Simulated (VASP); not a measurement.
All values below come from LDA (Ceperley-Alder, Perdew-Zunger), VASP's LDA PAW potentials (set 64) (plane waves; VASP 6.6.1).

VASP input:

INCAR:
```
# general
SYSTEM   =  BaO2
PREC     =  Accurate
ENCUT    =  400
LREAL    =  .False.
LASPH    =  .True.

# electronic loop
EDIFF    =  1E-6
NELM     =  100
ALGO     =  Normal
LMAXMIX  =  4

# smearing
ISMEAR   =  -1
SIGMA    =  0.02

# ions
ISIF     =  2

# output
LWAVE    =  .False.
LCHARG   =  .False.
```

### POSCAR
```
BaO2
4.3804490
 -0.4372517520   0.4372517520   0.7858890721
  0.4372517520  -0.4372517520   0.7858890721
  0.4372517520   0.4372517520  -0.7858890721
Ba O
1 2
Direct
  0.0000000000   0.0000000000   0.0000000000
  0.3916600000   0.3916600000   0.0000000000
  0.6083400000   0.6083400000   0.0000000000
```

KPOINTS:
```
K-points
0
Gamma
 12 12 12
0 0 0
```

POTCAR, in this order: Ba_sv O (LDA.64 set). Program: vasp_std.

**Question.** What will the output report for the number of irreducible k-points (NKPTS), largest plane-wave count, number of space-group operations, FFT grid (NGX, NGY, NGZ)?

**Answer.** 
| Property | Value |
|---|---|
| number of irreducible k-points (NKPTS) | 163 |
| largest plane-wave count | 940 |
| number of space-group operations | 16 |
| FFT grid (NGX, NGY, NGZ) | 30 × 30 × 30 |

The structure comes from a computed database's BaO2 entry; how it stands against other phases isn't given here. The cell was not relaxed at this level. The run is one of a series of settings (GGA removed, POTCAR Ba_sv O (LDA.64 set) against the base run), some of them coarse on purpose.
